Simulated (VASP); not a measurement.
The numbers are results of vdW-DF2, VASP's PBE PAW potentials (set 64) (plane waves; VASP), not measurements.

VASP ran on this input.

### KPOINTS
```
k-points along high-symmetry lines
10
Line-mode
Reciprocal
  0.000000   0.000000   0.000000 ! GAMMA
  0.000000   0.500000   0.000000 ! X

  0.000000   0.500000   0.000000 ! X
  0.500000   0.500000   0.000000 ! M

  0.500000   0.500000   0.000000 ! M
  0.000000   0.000000   0.000000 ! GAMMA

  0.000000   0.000000   0.000000 ! GAMMA
  0.000000   0.000000   0.500000 ! Z

  0.000000   0.000000   0.500000 ! Z
  0.000000   0.500000   0.500000 ! R

  0.000000   0.500000   0.500000 ! R
  0.500000   0.500000   0.500000 ! A

  0.500000   0.500000   0.500000 ! A
  0.000000   0.000000   0.500000 ! Z

  0.000000   0.500000   0.000000 ! X
  0.000000   0.500000   0.500000 ! R

  0.500000   0.500000   0.000000 ! M
  0.500000   0.500000   0.500000 ! A
```

INCAR:
```
SYSTEM  =  SnO2
PREC  =  Accurate; ENCUT  =  520; LREAL  =  .False.
LASPH  =  .True.; ICHARG  =  11
EDIFF  =  1E-7; NELM  =  100; ALGO  =  Normal
LMAXMIX  =  4
ISMEAR  =  0; SIGMA  =  0.05
GGA  =  ML; LUSE_VDW  =  .True.; AGGAC  =  0.0
ZAB_VDW  =  -1.8867
LWAVE  =  .False.; LCHARG  =  .False.; LORBIT  =  11
```

File POSCAR:
```
SnO2
1
    4.8982146704     0.0000000000     0.0000000000
   -0.0000000000     4.8982146704     0.0000000000
    0.0000000000     0.0000000000     3.3059149024
Sn O
2 4
Direct
  0.0000000000   0.0000000000   0.0000000000
  0.5000000000   0.5000000000   0.5000000000
  0.3065591291   0.3065591291   0.0000000000
  0.8065591291   0.1934408709   0.5000000000
  0.1934408709   0.8065591291   0.5000000000
  0.6934408709   0.6934408709   0.0000000000
```

POTCAR, in this order: Sn_d O (PBE.64 set). Program: vasp_std. Read from the step before: CHGCAR.

Problem. What will the output report for the number of k-points (NKPTS), largest plane-wave count, number of space-group operations, FFT grid (NGX, NGY, NGZ)?

Solution. 
The number of k-points (NKPTS) comes out as 90, with the corners shared by segments counted each time, and the largest plane-wave count is 2164. The number of space-group operations is 16. The FFT grid (NGX, NGY, NGZ) is 36 × 36 × 28.

The compound is SnO2 in the rutile structure. It was relaxed first, which changed the volume by +11 %.
